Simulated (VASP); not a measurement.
A periodic (001) film of BAs (zinc blende) strained along one in-plane face diagonal of the cubic cell, with the other in-plane diagonal held at its unstrained length, normal axis and ions relaxed with PBEsol. Gaps from mBJ with SOC in VASP (PAW), over mesh and path in the film cell's folded zone.

| strain (%) | gap (eV) |
|---|---|
| -1 | 1.609 |
| +1 | 1.570 |

### Question
Take the line through the two rows and predict the gap at -2 %.

### Answer
The slope is -0.019 eV per cent, which gives 1.590 + (-0.019)(-2) = 1.63 eV. The run gave 1.50 eV, -0.13 eV from the line, so the dependence isn't linear over this range. The two rows lie on either side of zero strain, where the valence-band top and the conduction valleys are degenerate. Strain of either sign splits them, which can lower the gap on both sides, and a line drawn across zero misses this.

Runs of the series that failed, ran out of time, didn't relax or are held back are left out.

The compound is BAs in the zinc blende structure.
